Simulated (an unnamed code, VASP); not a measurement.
## SiO2 (P3_121) in two plane-wave programs

Aim: how closely do two programs agree when they are given the same cell, functional and k mesh? The cell is taken from a series of runs on this material, whose earlier steps may have relaxed, scaled, displaced or heated it; both programs get it as it stands.

Method: plane waves, with VASP 6.6.1 beside it; PBEsol, in the unnamed code.

### 1. Set-up

It takes space group P3_121 (No. 152, trigonal). Conventional cell: a = 4.951 Å, b = 4.951 Å, c = 5.443 Å, α = 90.00°, β = 90.00°, γ = 120.00°. Si has 4 O at 1.62 Å nearest. O has 2 Si at 1.62 Å nearest. Farther neighbours and most contacts between anions are not listed.

### 2. The unnamed code: relaxation of cell and atoms, PBEsol

The unnamed code runs on its default PAW (the set named soft_2) files.

The relaxed volume is the usual yardstick between codes: in a stiff, nearly cubic crystal its relative difference is about their pressure difference at one cell divided by the bulk modulus.

File input.yaml:

```yaml
crystal:
  lattice:
    - [4.9508194, 0.0, 0.0]
    - [-2.4754097, 4.2875354, 0.0]
    - [0.0, 0.0, 5.4429398]
  atoms:
    - { symbol: Si, position: [0.4707135, 0.0, 0.33333333] }
    - { symbol: Si, position: [0.0, 0.4707135, 0.66666667] }
    - { symbol: Si, position: [0.5292865, 0.5292865, 0.0] }
    - { symbol: O, position: [0.4126695, 0.2664252, 0.2141206] }
    - { symbol: O, position: [0.7335748, 0.1462443, 0.54745393] }
    - { symbol: O, position: [0.8537557, 0.5873305, 0.88078727] }
    - { symbol: O, position: [0.2664252, 0.4126695, 0.7858794] }
    - { symbol: O, position: [0.1462443, 0.7335748, 0.45254607] }
    - { symbol: O, position: [0.5873305, 0.8537557, 0.11921273] }
basis:
  ecutwfc: 420
  xc_grid: 2
hamiltonian:
  xc: pbesol
kpoints:
  mp_grid: { grid: [7, 7, 5] }
scf:
  occupations: { method: fixed }
  max_iter: 100
relax:
  f_tol: 0.005
  max_steps: 60
  cell: {}
output:
  forces: true
  stress: true
checkpoint:
  write: "../cell.run"
  compress: false
  write_wavefunctions: false
  write_every: 100000
```

Command:

```bash
$ dft run input.yaml --threads 4 --pin off --max-ram 7536MiB --backend cpu --events-out ev --progress --plain --runs-dir out
```

Numbers of over 12 decimals in the logs are rounded to 6 here.

The log of the run:

```text
Engine: dft, x86_64-unknown-linux-gnu
Pseudopotentials: kind: paw
Pseudopotential: Si, paw, valence charge 4, recommended cutoff 420 eV (normal), Si.paw
Pseudopotential: O, paw, valence charge 6, recommended cutoff 420 eV (normal), O.paw
Functional definition: PBEsol
  exchange = pbesol_x
  correlation = pbesol_c
Crystal: 9 atoms, lattice volume = 115.536 Å³
Basis set: ecut = 420 eV, 2221 PW (Γ), exchange–correlation on 72×72×80 points (8 copies of the dense FFT grid, shifted against one another)
Bands: 33, of which v1, the nominal top of the filled ones, is band 24 counted from 1 (23 counted from 0)
Symmetry: 6 space group operations
Space group: P3121 (ITA 152), of the structure as read, at distance tolerance 4.9e-5 Å
k-points: 32 of 245 (time reversal used)
Non-local potential: Si, projectors of the file, l = 0: 2, l = 1: 2, l = 2: 2
Non-local potential: O, projectors of the file, l = 0: 2, l = 1: 2, l = 2: 1
PAW form: soft (Blöchl's): semilocal exchange-correlation on the pseudo side does not see the compensation charge
PAW frozen core: Si, regenerated for the run's functional, and the local potential with it (the file was generated under x = pbe(κ = 0.804, μ = 0.219515), c = pbe(β = 0.066725))
PAW frozen core: O, regenerated for the run's functional, and the local potential with it (the file was generated under x = pbe(κ = 0.804, μ = 0.219515), c = pbe(β = 0.066725))
PAW one-centre angular grid: Si, 110 points (default); XC on 64 Gauss nodes
PAW one-centre angular grid: O, 110 points (default); XC on 64 Gauss nodes
Initial density: superposition of atomic densities (neutral atoms: chi_scale 0, normalization atom), corrected by the library's trained network
Initial wavefunctions: pseudopotential atomic-orbital guess
Functional: x = pbesol(κ = 0.804, μ = 0.123457), c = pbesol(β = 0.046)
SCF iter   1: F=—  HF=-5239.878557 eV  |F-HF|=—  |Δ(HF+E_count)|=         —  Δρ=1.22e-2  dr2=1.31e-1  ethr=1.77e-3  ⟨swp⟩=5.0  Hψ=4824  notcnv=0  defer=200
preconditioner: auto → Resta (q_TF=auto, 2.357 Å⁻¹)  ε∞=3.1  [insulator: Δε(μ)=5.613 eV  Ē_g=16.604 eV  n_scr=22 (ndim 8)  ℏωp=23.9 eV  f_vac=0.118  ε∞_Penn≈3.1]
SCF iter   2: F=—  HF=-5239.841226 eV  |F-HF|=—  |Δ(HF+E_count)|=   3.73e-2  Δρ=1.69e-3  dr2=1.23e-3  ethr=2.73e-4  ⟨swp⟩=2.0  Hψ=1882  notcnv=0  defer=223
SCF iter   3: F=—  HF=-5239.841562 eV  |F-HF|=—  |Δ(HF+E_count)|=   3.35e-4  Δρ=7.60e-4  dr2=4.44e-4  ethr=2.57e-6  ⟨swp⟩=2.0  Hψ=1621  notcnv=0  defer=191
automatic band count: iteration 3 solves 32 bands in place of 33: the levels show a gap, and the empty bands left out lie too high to hold charge; the band table lists the bands solved (type scf.n_extra_bands for more)
SCF iter   4: F=—  HF=-5239.841809 eV  |F-HF|=—  |Δ(HF+E_count)|=   2.47e-4  Δρ=1.48e-4  dr2=2.59e-5  ethr=9.26e-7  ⟨swp⟩=2.0  Hψ=1427  notcnv=0  defer=191
SCF iter   5: F=—  HF=-5239.841835 eV  |F-HF|=—  |Δ(HF+E_count)|=   2.63e-5  Δρ=2.22e-5  dr2=8.70e-7  ethr=5.39e-8  ⟨swp⟩=2.7  Hψ=1892  notcnv=0  defer=137
SCF iter   6: F=-5239.841837 eV  HF=-5239.841837 eV  |F-HF|=5.18e-8  |Δ(HF+E_count)|=   2.32e-6  Δρ=3.66e-6  dr2=1.54e-8  ethr=2.08e-10  ⟨swp⟩=5.0  Hψ=3867  notcnv=0
SCF 1 converged in 6 iterations: F = -5239.841837 eV  dr2 = 1.54e-8
  greatest PAW one-centre occupation: 0.861 electrons in one spin orbital (limit 2), on the O atom at site 5 (counted from 0), in its partial waves of l = 0
relax step   1: F+E_penalty+E_count = -5239.84183742 eV  Δ(F+E_penalty+E_count) = +0.000e0 eV  max|allowed force component| = 3.527e-3 eV/Å  Δτ_max = 0.0000 Å  P = -0.006 GPa  Ω = 115.536 Å³  (6 SCF iters, dr2 threshold 1.00e-7 eV, accepted)
Initial density: handed on by an earlier stage of this run
Initial wavefunctions: pseudopotential atomic-orbital guess (no wavefunctions were taken with the density)
iter 1 solved again at ethr=3.91e-8 eV; its pass at ethr=3.10e-3 eV (dr2=1.87e-5 eV) is discarded
SCF iter   1: F=—  HF=-5239.841841 eV  |F-HF|=—  |Δ(HF+E_count)|=         —  Δρ=3.52e-6  dr2=1.54e-8  ethr=3.91e-8  ⟨swp⟩=3.2  Hψ=7716  notcnv=0  defer=223
preconditioner: auto → Resta (q_TF=auto, 2.357 Å⁻¹)  ε∞=3.1  [insulator: Δε(μ)=5.726 eV  Ē_g=16.695 eV  n_scr=22 (ndim 8)  ℏωp=23.9 eV  f_vac=0.111  ε∞_Penn≈3.1]
SCF iter   2: F=—  HF=-5239.841837 eV  |F-HF|=—  |Δ(HF+E_count)|=   3.71e-6  Δρ=2.35e-6  dr2=7.14e-9  ethr=3.20e-11  ⟨swp⟩=2.9  Hψ=2005  notcnv=0  defer=212
SCF iter   3: F=—  HF=-5239.841837 eV  |F-HF|=—  |Δ(HF+E_count)|=   2.88e-8  Δρ=9.14e-7  dr2=5.70e-10  ethr=1.49e-11  ⟨swp⟩=2.0  Hψ=1731  notcnv=0  defer=212
SCF iter   4: F=-5239.841837 eV  HF=-5239.841837 eV  |F-HF|=7.37e-11  |Δ(HF+E_count)|=  2.09e-10  Δρ=3.82e-7  dr2=8.21e-11  ethr=1.00e-12  ⟨swp⟩=3.0  Hψ=4256  notcnv=0
SCF 2 converged in 4 iterations: F = -5239.841837 eV  dr2 = 8.21e-11
  greatest PAW one-centre occupation: 0.861 electrons in one spin orbital (limit 2), on the O atom at site 8 (counted from 0), in its partial waves of l = 0
relax step   2: F+E_penalty+E_count = -5239.84183743 eV  Δ(F+E_penalty+E_count) = -7.734e-9 eV  max|allowed force component| = 3.526e-3 eV/Å  Δτ_max = 0.0000 Å  P = -0.006 GPa  Ω = 115.536 Å³  stress off target by 1.76e-2 GPa  SCF on the basis re-selected at this cell (its energy is not comparable with the rows above)  (4 SCF iters)
basis re-selected at this cell: Δ(F+E_penalty+E_count) = -7.734e-9 eV, ΔP = -0.000 GPa vs the last step (what re-selecting the basis moved, of the pressure what is left beyond the Pulay correction that the steps carried, after the strain that the cell walked since its last selection, with what the two solves' SCF thresholds leave and, on support functions, any second-order correction that the steps lacked; it is no m [...]
SCF converged after 4 iterations
Free energy (F): -5239.841837 eV
Harris-Foulkes:  -5239.841837 eV  (|F-HF|=7.37e-11)
Internal energy: -5239.841837 eV  (E = F + TS)
E sigma→0 (E₀):  -5239.841837 eV
Fermi energy:    2.255769 eV
--- Per-component energies (eV) ---
  E_band       = -216.215680
  E_kinetic    = 1202.271175
  E_local      = -2964.167204  (includes V_loc(G=0)·N_el)
  E_nonlocal   = 362.859956
  E_hartree    = 1059.021769
  E_xc         = -604.438242
  E_vxc        = -705.738654  (∫ρ·V_xc dr)
  E_paw        = -2417.629205  (= ΣΔE_a)
  E_vpaw       = -229.500314  (= ΣTr[D̂ρ^β])
  E_aug_tail   = 0.015600  (compensation charges beyond the density's cutoff)
  E_ewald      = -1878.082096
  E_core_change = 0.306409  (= ΣΔE_core)
  E_smearing   = -0.000000  (= −TS)
  E_closure    = -0.000000  (closes the sum)
  Σ components = -5239.841837   (vs F -5239.841837, Δ=0.00e0)
--- Forces (eV/Å), atoms counted from 1 ---
  atom   1  Si    -0.00192672    -0.00000000     0.00000000
  atom   2  Si     0.00096336    -0.00166859    -0.00000000
  atom   3  Si     0.00096336     0.00166859     0.00000000
  atom   4  O     -0.00253431     0.00218680    -0.00352562
  atom   5  O     -0.00062667    -0.00328818    -0.00352562
  atom   6  O      0.00316098     0.00110138    -0.00352562
  atom   7  O      0.00316098    -0.00110138     0.00352562
  atom   8  O     -0.00253431    -0.00218680     0.00352562
  atom   9  O     -0.00062667     0.00328818     0.00352562
  max |Σ_I F_I| component: 5.45e-17 eV/Å
--- Stress (GPa, compression-positive) ---
        0.000500       0.000000      -0.000000
        0.000000       0.000500       0.000000
       -0.000000       0.000000      -0.017590
  P = ⅓ Tr σ = -0.0055 GPa (-0.055 kbar)
--- Relaxed structure (1 steps of the walk, 1 accepted, 1 SCFs on fresh bases) ---
  F+E_penalty+E_count = -5239.84183743 eV   max|allowed force component| = 3.526e-3 eV/Å   (the final SCF, on the basis selected at the relaxed cell)
  cell:  # Å, volume = 115.5363 Å³
    - [4.950819, 0.0, 0.0]
    - [-2.475410, 4.287535, 0.0]
    - [0.0, 0.0, 5.4429398]
  atoms:
    - { symbol: Si, position: [0.470714, 0.0, 0.333333] }
    - { symbol: Si, position: [-2.7755575615628914e-17, 0.4707135, 0.666667] }
    - { symbol: Si, position: [0.5292865, 0.529287, 0.0] }
    - { symbol: O, position: [0.412670, 0.266425, 0.214121] }
    - { symbol: O, position: [0.7335748, 0.1462443, 0.547454] }
    - { symbol: O, position: [0.853756, 0.5873305, 0.880787] }
    - { symbol: O, position: [0.266425, 0.4126695, 0.7858794] }
    - { symbol: O, position: [0.146244, 0.733575, 0.452546] }
    - { symbol: O, position: [0.5873305, 0.853756, 0.119213] }
```

The job ended after 4.3 s (4 threads of Intel Xeon Platinum 8488C (Sapphire Rapids), shared host; peak memory 0.47 GiB).

(Continued in part 2 of 2.)

[Lines on the potential files, build, host, timing and source positions are cut from VASP's logs without a mark.]

[Logs are printed without paths, hosts, clocks, repeated set-up lines and the standing remarks that a program may print on its own settings, such as how far it seeks lower states.]

[Hosts, paths, dates, database ids (printed as entryN), source tags and the programs' standing remarks are cut or masked in the printed files.]

[VASP runs that did not converge can be left out without a line of their own.]
